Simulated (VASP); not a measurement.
A convergence study with VASP on PbTe (rock salt): a few settings are varied, all else stays as given below, so the limit is that of these other settings.

```yaml
crystal:
  lattice:
    - [0.00000, 3.23000, 3.23000]
    - [3.23000, 0.00000, 3.23000]
    - [3.23000, 3.23000, 0.00000]
  atoms:
    - { symbol: Te, position: [0.50000, 0.50000, 0.50000] }
    - { symbol: Pb, position: [0.00000, 0.00000, 0.00000] }
```

Method: PBEsol GGA, VASP's PBE PAW potentials (set 64) (plane waves; VASP). The last row used: 550 eV cut-off, 14×14×14 Γ-centred mesh, second-order Methfessel-Paxton smearing of 0.40 eV, potentials Te Pb_d.

```
setting                                   E (eV/atom)  pressure (GPa)  irreducible k-points
----------------------------------------  -----------  --------------  --------------------
ISMEAR = -1, SIGMA = 0.01, 4×4×4 mesh         -4.1259           -0.36                     8
ISMEAR = -1, SIGMA = 0.1, 4×4×4 mesh          -4.1254           -0.38                     8
ISMEAR = 0, SIGMA = 0.01, 4×4×4 mesh          -4.1259           -0.36                     8
ISMEAR = 0, SIGMA = 0.2, 4×4×4 mesh           -4.1258           -0.37                     8
ISMEAR = 1, SIGMA = 0.05, 4×4×4 mesh          -4.1259           -0.36                     8
ISMEAR = 1, SIGMA = 0.2, 4×4×4 mesh           -4.1257           -0.36                     8
ISMEAR = 2, SIGMA = 0.05, 4×4×4 mesh          -4.1259           -0.36                     8
ISMEAR = 2, SIGMA = 0.2, 4×4×4 mesh           -4.1257           -0.36                     8
ISMEAR = -1, SIGMA = 0.01, 8×8×8 mesh         -4.1292           -0.36                    29
ISMEAR = -1, SIGMA = 0.2, 8×8×8 mesh          -4.1256           -0.38                    29
ISMEAR = 0, SIGMA = 0.01, 8×8×8 mesh          -4.1292           -0.36                    29
ISMEAR = 0, SIGMA = 0.4, 8×8×8 mesh           -4.1286           -0.37                    29
ISMEAR = 1, SIGMA = 0.05, 8×8×8 mesh          -4.1292           -0.36                    29
ISMEAR = 1, SIGMA = 0.4, 8×8×8 mesh           -4.1293           -0.43                    29
ISMEAR = 2, SIGMA = 0.05, 8×8×8 mesh          -4.1292           -0.36                    29
ISMEAR = 2, SIGMA = 0.4, 8×8×8 mesh           -4.1294           -0.41                    29
ISMEAR = -1, SIGMA = 0.05, 14×14×14 mesh      -4.1293           -0.37                   104
ISMEAR = -1, SIGMA = 0.2, 14×14×14 mesh       -4.1255           -0.37                   104
ISMEAR = 0, SIGMA = 0.1, 14×14×14 mesh        -4.1293           -0.37                   104
ISMEAR = 0, SIGMA = 0.4, 14×14×14 mesh              ?           -0.37                   104
ISMEAR = 1, SIGMA = 0.1, 14×14×14 mesh        -4.1293           -0.37                   104
ISMEAR = 1, SIGMA = 0.4, 14×14×14 mesh        -4.1286           -0.43                   104
ISMEAR = 2, SIGMA = 0.1, 14×14×14 mesh        -4.1293           -0.37                   104
ISMEAR = 2, SIGMA = 0.4, 14×14×14 mesh        -4.1291           -0.43                   104
```

### Question
Some entries are withheld; supply them.

### Answer

- ISMEAR = 0, SIGMA = 0.4, 14×14×14 mesh, E (eV/atom): -4.1287

Left out are rungs that failed or repeat a setting and relaxations that didn't move; long series are thinned to 24 rows.

The compound is PbTe in the rock salt structure. The cell was not relaxed at this level.
